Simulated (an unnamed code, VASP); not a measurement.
KGaH6 in VASP and in the unnamed code

```xyz
8
Lattice="5.0600 0.0000 0.0000 0.0000 5.0600 0.0000 0.0000 0.0000 5.0600" Properties=species:S:1:pos:R:3 pbc="T T T"
K     0.0000    0.0000    0.0000
Ga    2.5300    2.5300    2.5300
H     0.0000    2.5300    4.6707
H     2.5300    0.3893    0.0000
H     4.6707    0.0000    2.5300
H     0.0000    2.5300    0.3893
H     2.5300    4.6707    0.0000
H     0.3893    0.0000    2.5300
```

Change from the starting cell: species swapped into the Nb6PdRh type (Pm-3, No. 200).

Alike in both runs: functional PBE; k mesh 8 × 8 × 8; occupations gaussian, width 0.1 eV; no spin polarisation.

The unnamed code relaxed the structure, and its values are those at the end. VASP's run is a single point on that final structure, the one shown.

|  | VASP | unnamed code |
| --- | --- | --- |
| version | VASP 6.6.1 | unnamed code |
| potentials or method | VASP PAW PBE potentials, release 64 (K_sv, Ga_d, H) | scalar-relativistic, plane waves, PAW |
| plane-wave cutoff (eV) | 520 | 420 |
| valence electrons in the cell | 28 | 28 |

The unnamed code gave:

| Quantity | Value |
| --- | --- |
| gap on the k mesh at the Fermi level (eV) | none |
| pressure (GPa) | 0.0 |

Task: Which values does VASP return?

Result: gap on the k mesh at the Fermi level (eV): none; pressure (GPa): -0.1.

A gap of «none» marks a metal or a gap that the smearing closes.

Run times:

- unnamed code: 28 s of wall time on 1 thread of an Arm Neoverse V2, started by `dft run input.yaml --threads 1 --pin off --max-ram 2048MiB --backend cpu --events-out ev --progress --plain --runs-dir out`.

Each run was timed once on a host shared with other jobs, which can slow it. The unnamed code's time covers its whole relaxation, of 4 steps. The unnamed code was a development build.
